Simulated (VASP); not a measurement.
Calculation: PBE0 hybrid, VASP's PBE PAW potentials (set 64) (plane waves; VASP).

VASP input:

**INCAR**
```
AEXX  =  0.25
ALGO  =  Normal
EDIFF  =  1E-6
ENCUT  =  520
GGA  =  PE
HFRCUT  =  -1
ISIF  =  2
ISMEAR  =  0
ISYM  =  3
LASPH  =  T
LCHARG  =  F
LHFCALC  =  T
LMAXMIX  =  4
LREAL  =  F
LWAVE  =  F
NELM  =  60
PREC  =  Accurate
PRECFOCK  =  Fast
SIGMA  =  0.05
SYSTEM  =  MgSe
```

POSCAR:
```
MgSe
1
    0.0000000000     2.7793544628     2.7793544628
    2.7793544628     0.0000000000     2.7793544628
    2.7793544628     2.7793544628     0.0000000000
Mg Se
1 1
Direct
  0.0000000000   0.0000000000   0.0000000000
  0.5000000000   0.5000000000   0.5000000000
```

**KPOINTS**
```
Automatic
0
gamma
6 6 6
```

POTCAR, in this order: Mg Se (PBE.64 set). Program: vasp_std. Read from the step before: WAVECAR.

Output

File OSZICAR:
```
       N       E                     dE             d eps       ncg     rms          rms(c)
DAV:   1    -0.927512151403E+01   -0.92751E+01   -0.37331E-01   264   0.460E+00    0.152E+00
DAV:   2    -0.927856254778E+01   -0.34410E-02   -0.70292E-03   336   0.620E-01    0.103E+00
DAV:   3    -0.927782215953E+01    0.74039E-03   -0.27850E-04   296   0.145E-01    0.597E-01
DAV:   4    -0.927751805885E+01    0.30410E-03   -0.16243E-04   272   0.866E-02    0.340E-01
DAV:   5    -0.927741675133E+01    0.10131E-03   -0.67597E-05   280   0.554E-02    0.191E-01
DAV:   6    -0.927738153813E+01    0.35213E-04   -0.19002E-05   328   0.311E-02    0.105E-01
DAV:   7    -0.927736877904E+01    0.12759E-04   -0.55208E-06   320   0.179E-02    0.568E-02
DAV:   8    -0.927736423851E+01    0.45405E-05   -0.19728E-06   280   0.111E-02    0.299E-02
DAV:   9    -0.927736267586E+01    0.15627E-05   -0.70354E-07   128   0.682E-03    0.157E-02
DAV:  10    -0.927736216245E+01    0.51341E-06   -0.30326E-07   144   0.497E-03
   1 F= -.92773622E+01 E0= -.92773622E+01  d E =-.126980E-13
```

**OUTCAR**
```
------------------------ aborting loop because EDIFF is reached ----------------------------------------
  FORCE on cell =-STRESS in cart. coord.  units (eV):
  Direction    XX          YY          ZZ          XY          YZ          ZX
  --------------------------------------------------------------------------------------
  Total       -0.8873976     -0.8873976     -0.8873976     -0.0000000      0.0000000      0.0000000
  in kB      -33.1105975    -33.1105975    -33.1105975     -0.0000000      0.0000000      0.0000000
  external PRESSURE =     -33.1105975 kB  Pullay stress =       0.0000000 kB
  volume of cell :       42.94
      direct lattice vectors                 reciprocal lattice vectors
     0.000000000  2.779354463  2.779354463    -0.179897889  0.179897889  0.179897889
     2.779354463  0.000000000  2.779354463     0.179897889 -0.179897889  0.179897889
     2.779354463  2.779354463  0.000000000     0.179897889  0.179897889 -0.179897889
 POSITION                                       TOTAL-FORCE (eV/Angst)
 -----------------------------------------------------------------------------------
      0.00000      0.00000      0.00000         0.000000      0.000000     -0.000000
      2.77935      2.77935      2.77935        -0.000000     -0.000000      0.000000
 -----------------------------------------------------------------------------------
    total drift:                                0.000000      0.000000      0.000000
  FREE ENERGIE OF THE ION-ELECTRON SYSTEM (eV)
  ---------------------------------------------------
  free  energy   TOTEN  =        -9.2773621625 eV

  energy  without entropy=       -9.2773621625  energy(sigma->0) =       -9.27736216

  exchange ACFDT corr.  =         0.00000000  see jH, gK, PRB 81, 115126
```
(Selected blocks of OUTCAR.)

The compound is MgSe in the rock salt structure. This cell is one point of a volume scan, at 1.03 of the reference volume. The cell's shape comes from a PBE relaxation.
